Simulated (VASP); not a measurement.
Calculation: PBEsol GGA, VASP's PBE PAW potentials (set 64) (plane waves; VASP).

A VASP calculation is set up with these files.

POSCAR:
```
Be2B
1
   -0.0000000000     2.2777755423     2.2777755423
    2.2777755423     0.0000000000     2.2777755423
    2.2777755423     2.2777755423    -0.0000000000
Be B
2 1
Direct
  0.2500000000   0.2500000000   0.2500000000
  0.7500000000   0.7500000000   0.7500000000
  0.0000000000   1.0000000000   1.0000000000
```

### INCAR
```
# general
SYSTEM  =  Be2B
PREC    =  Accurate
ENCUT   =  520
LREAL   =  .FALSE.
LASPH   =  .TRUE.

# electronic loop
EDIFF   =  1E-6
NELM    =  100
ALGO    =  Normal

# smearing
ISMEAR  =  1
SIGMA   =  0.1

# functional
GGA     =  PS

# ions
IBRION  =  2
NSW     =  60
ISIF    =  3
EDIFFG  =  -0.02

# output
LWAVE   =  .FALSE.
LCHARG  =  .FALSE.
```

**KPOINTS**
```
Automatic mesh
0
Gamma
10 10 10
0 0 0
```

POTCAR, in this order: Be B (PBE.64 set). Program: vasp_std.

The run wrote:

### OUTCAR
```
 ion  position               nearest neighbor table
   1  0.250  0.250  0.250-   3 1.97   3 1.97   3 1.97   3 1.97   2 2.28   2 2.28   2 2.28   2 2.28
                             2 2.28   2 2.28
   2  0.750  0.750  0.750-   3 1.97   3 1.97   3 1.97   3 1.97   1 2.28   1 2.28   1 2.28   1 2.28
                             1 2.28   1 2.28
   3  0.000  0.000  0.000-   2 1.97   2 1.97   2 1.97   1 1.97   1 1.97   1 1.97   2 1.97   1 1.97
  LATTYP: Found a face centered cubic cell.
 ALAT       =     4.5555510846
 Subroutine PRICEL returns:
 Original cell was already a primitive cell.
 Subroutine GETGRP returns: Found 48 space group operations
The static configuration has the point symmetry O_h .
The dynamic configuration has the point symmetry O_h .
 Subroutine INISYM returns: Found 48 space group operations
 Subroutine IBZKPT returns following result:
 Found     47 irreducible k-points:

 Following reciprocal coordinates:
            Coordinates               Weight
  0.000000  0.000000  0.000000      1.000000
  0.100000  0.000000  0.000000      8.000000
  0.200000  0.000000  0.000000      8.000000
  0.300000  0.000000  0.000000      8.000000
  0.400000  0.000000  0.000000      8.000000
  0.500000  0.000000  0.000000      4.000000
...
```

File OSZICAR:
```
       N       E                     dE             d eps       ncg     rms          rms(c)
DAV:   1     0.191057144585E+01    0.19106E+01   -0.32191E+03   658   0.833E+02
DAV:   2    -0.150393991167E+02   -0.16950E+02   -0.16135E+02   987   0.117E+02
DAV:   3    -0.152561594373E+02   -0.21676E+00   -0.21014E+00   889   0.138E+01
DAV:   4    -0.152566822316E+02   -0.52279E-03   -0.52260E-03   973   0.575E-01
DAV:   5    -0.152566826144E+02   -0.38273E-06   -0.38282E-06   924   0.109E-02    0.312E+00
DAV:   6    -0.149372112510E+02    0.31947E+00   -0.63527E-01   700   0.476E+00    0.161E+00
DAV:   7    -0.148785803330E+02    0.58631E-01   -0.18005E-01   882   0.260E+00    0.603E-01
DAV:   8    -0.148749675016E+02    0.36128E-02   -0.39978E-03   805   0.812E-01    0.346E-02
DAV:   9    -0.148749794384E+02   -0.11937E-04   -0.40809E-05   994   0.593E-02    0.233E-02
DAV:  10    -0.148749819534E+02   -0.25149E-05   -0.66684E-06   812   0.275E-02    0.151E-03
DAV:  11    -0.148749819433E+02    0.10099E-07   -0.40164E-07   567   0.437E-03
   1 F= -.14874982E+02 E0= -.14875081E+02  d E =-.148750E+02
```

**OUTCAR**
```
------------------------ aborting loop because EDIFF is reached ----------------------------------------
  FORCE on cell =-STRESS in cart. coord.  units (eV):
  Direction    XX          YY          ZZ          XY          YZ          ZX
  --------------------------------------------------------------------------------------
  Total        0.0150252      0.0150252      0.0150252      0.0000000      0.0000000      0.0000000
  in kB        1.0185133      1.0185133      1.0185133      0.0000000      0.0000000      0.0000000
  external PRESSURE =       1.0185133 kB  Pullay stress =       0.0000000 kB
  volume of cell :       23.64
      direct lattice vectors                 reciprocal lattice vectors
     0.000000000  2.277775542  2.277775542    -0.219512411  0.219512411  0.219512411
     2.277775542  0.000000000  2.277775542     0.219512411 -0.219512411  0.219512411
     2.277775542  2.277775542  0.000000000     0.219512411  0.219512411 -0.219512411
  FREE ENERGIE OF THE ION-ELECTRON SYSTEM (eV)
  ---------------------------------------------------
  free  energy   TOTEN  =       -14.8749819433 eV

  energy  without entropy=      -14.8752782875  energy(sigma->0) =      -14.87508072

 reached required accuracy - stopping structural energy minimisation
```
(Selected blocks of OUTCAR.)

The structure comes from a measured Be2B entry (Fm-3m) of the Crystallography Open Database, whose conditions weren't checked. It was relaxed first, which changed the volume by -7 %. The start is the result of an earlier pass. The electron count is odd and the run is not spin-polarised, which forces a metal.
